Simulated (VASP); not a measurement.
OSZICAR of a VASP run on ZrSe₂ (1T layered):

OSZICAR:
```
       N       E                     dE             d eps       ncg     rms          rms(c)
DAV:   1     0.184554558514E+03    0.18455E+03   -0.11428E+04   896   0.134E+03
DAV:   2    -0.445946009729E+01   -0.18901E+03   -0.18615E+03  1208   0.297E+02
DAV:   3    -0.147531486341E+02   -0.10294E+02   -0.10278E+02  1568   0.663E+01
DAV:   4    -0.150020366210E+02   -0.24889E+00   -0.24880E+00  1256   0.849E+00
DAV:   5    -0.150067610388E+02   -0.47244E-02   -0.47243E-02  1376   0.985E-01    0.107E+01
DAV:   6    -0.125386830760E+02    0.24681E+01   -0.13752E+01  1040   0.168E+01    0.407E+00
DAV:   7    -0.125422431973E+02   -0.35601E-02   -0.66030E-01  1208   0.494E+00    0.218E+00
DAV:   8    -0.125559798172E+02   -0.13737E-01   -0.10615E-01  1232   0.225E+00    0.573E-01
DAV:   9    -0.125615536157E+02   -0.55738E-02   -0.12016E-02  1224   0.888E-01    0.224E-01
DAV:  10    -0.125624466125E+02   -0.89300E-03   -0.15887E-03  1280   0.381E-01    0.712E-02
DAV:  11    -0.125624597709E+02   -0.13158E-04   -0.15923E-04  1104   0.830E-02    0.220E-02
DAV:  12    -0.125624663042E+02   -0.65334E-05   -0.28039E-05  1208   0.488E-02    0.986E-03
DAV:  13    -0.125624665786E+02   -0.27443E-06   -0.32035E-06  1200   0.159E-02    0.217E-03
DAV:  14    -0.125624667475E+02   -0.16882E-06   -0.37784E-07  1088   0.458E-03    0.691E-04
DAV:  15    -0.125624668562E+02   -0.10879E-06   -0.10583E-07   800   0.255E-03    0.376E-04
DAV:  16    -0.125624668435E+02    0.12743E-07   -0.87006E-09   648   0.859E-04
   1 F= -.12562467E+02 E0= -.12562467E+02  d E =-.125625E+02
       N       E                     dE             d eps       ncg     rms          rms(c)
DAV:   1    -0.125676588378E+02   -0.51920E-02   -0.36282E-01   896   0.354E+00    0.300E-01
DAV:   2    -0.125680183178E+02   -0.35948E-03   -0.16306E-02   976   0.702E-01    0.123E-01
DAV:   3    -0.125678608198E+02    0.15750E-03   -0.49405E-04  1312   0.139E-01    0.728E-02
DAV:   4    -0.125678188385E+02    0.41981E-04   -0.29225E-04  1088   0.104E-01    0.150E-02
DAV:   5    -0.125678171687E+02    0.16698E-05   -0.22304E-05  1096   0.285E-02    0.731E-03
DAV:   6    -0.125678169591E+02    0.20963E-06   -0.69437E-06  1184   0.148E-02    0.427E-03
DAV:   7    -0.125678170985E+02   -0.13948E-06   -0.11838E-06  1136   0.663E-03    0.140E-03
DAV:   8    -0.125678170715E+02    0.27092E-07   -0.80967E-08   520   0.180E-03
   2 F= -.12567817E+02 E0= -.12567817E+02  d E =-.535023E-02
       N       E                     dE             d eps       ncg     rms          rms(c)
DAV:   1    -0.125714919178E+02   -0.36748E-02   -0.11003E+00   896   0.617E+00    0.535E-01
DAV:   2    -0.125725509670E+02   -0.10590E-02   -0.49372E-02   960   0.122E+00    0.218E-01
DAV:   3    -0.125720639689E+02    0.48700E-03   -0.15111E-03  1312   0.243E-01    0.130E-01
DAV:   4    -0.125719276813E+02    0.13629E-03   -0.92605E-04  1080   0.183E-01    0.266E-02
DAV:   5    -0.125719217815E+02    0.58998E-05   -0.69626E-05  1088   0.501E-02    0.130E-02
DAV:   6    -0.125719203020E+02    0.14794E-05   -0.23033E-05  1160   0.268E-02    0.762E-03
DAV:   7    -0.125719203951E+02   -0.93055E-07   -0.37027E-06  1112   0.118E-02    0.237E-03
DAV:   8    -0.125719203347E+02    0.60428E-07   -0.29780E-07  1000   0.333E-03
   3 F= -.12571920E+02 E0= -.12571920E+02  d E =-.945349E-02
       N       E                     dE             d eps       ncg     rms          rms(c)
DAV:   1    -0.125719567339E+02   -0.36339E-04   -0.13167E-02   896   0.673E-01    0.570E-02
DAV:   2    -0.125719682843E+02   -0.11550E-04   -0.58215E-04   960   0.134E-01    0.234E-02
DAV:   3    -0.125719628283E+02    0.54560E-05   -0.18801E-05  1288   0.270E-02    0.137E-02
DAV:   4    -0.125719618883E+02    0.93999E-06   -0.10226E-05  1064   0.193E-02    0.278E-03
DAV:   5    -0.125719618329E+02    0.55360E-07   -0.79161E-07  1096   0.527E-03
   4 F= -.12571962E+02 E0= -.12571962E+02  d E =-.949499E-02
       N       E                     dE             d eps       ncg     rms          rms(c)
DAV:   1    -0.125782034244E+02   -0.62415E-02   -0.30169E-01   896   0.427E+00    0.376E-01
DAV:   2    -0.125740939719E+02    0.41095E-02   -0.18835E-02  1032   0.818E-01    0.191E-01
DAV:   3    -0.125733124066E+02    0.78157E-03   -0.17540E-03  1120   0.266E-01    0.833E-02
DAV:   4    -0.125731258349E+02    0.18657E-03   -0.53618E-04  1240   0.156E-01    0.259E-02
DAV:   5    -0.125731175509E+02    0.82840E-05   -0.71824E-05  1128   0.528E-02    0.108E-02
DAV:   6    -0.125731161594E+02    0.13914E-05   -0.80125E-06  1224   0.156E-02    0.539E-03
DAV:   7    -0.125731161140E+02    0.45489E-07   -0.20760E-06  1152   0.874E-03    0.156E-03
DAV:   8    -0.125731161073E+02    0.66814E-08   -0.17476E-07   704   0.294E-03
   5 F= -.12573116E+02 E0= -.12573116E+02  d E =-.115427E-02
       N       E                     dE             d eps       ncg     rms          rms(c)
DAV:   1    -0.125743201977E+02   -0.12041E-02   -0.62289E-02   896   0.194E+00    0.171E-01
DAV:   2    -0.125734693356E+02    0.85086E-03   -0.38876E-03  1040   0.373E-01    0.867E-02
DAV:   3    -0.125733081576E+02    0.16118E-03   -0.36335E-04  1120   0.121E-01    0.378E-02
DAV:   4    -0.125732696741E+02    0.38483E-04   -0.10990E-04  1232   0.715E-02    0.118E-02
DAV:   5    -0.125732679327E+02    0.17413E-05   -0.14315E-05  1128   0.239E-02    0.481E-03
DAV:   6    -0.125732677012E+02    0.23150E-06   -0.15470E-06  1240   0.689E-03    0.243E-03
DAV:   7    -0.125732676853E+02    0.15955E-07   -0.40823E-07   984   0.391E-03
   6 F= -.12573268E+02 E0= -.12573268E+02  d E =-.130585E-02
```

Which electronic solver shows in the log?

It is blocked Davidson (ALGO = Normal, or the opening steps of other solvers). The INCAR had ALGO = Normal.

Can the final energy be trusted as converged?

The run converged. It stopped with EDIFF = 1E-7, NELM = 100, NSW = 30 and EDIFFG = -0.01 after 6 ionic steps (vdW-DF2, plane waves, VASP's PBE PAW potentials (set 64)).

The compound is ZrSe2 in the 1T layered structure. This cell is one point of a volume scan, at 1.03 of the reference volume. Symmetry was kept, so distortions that lower it aren't found.
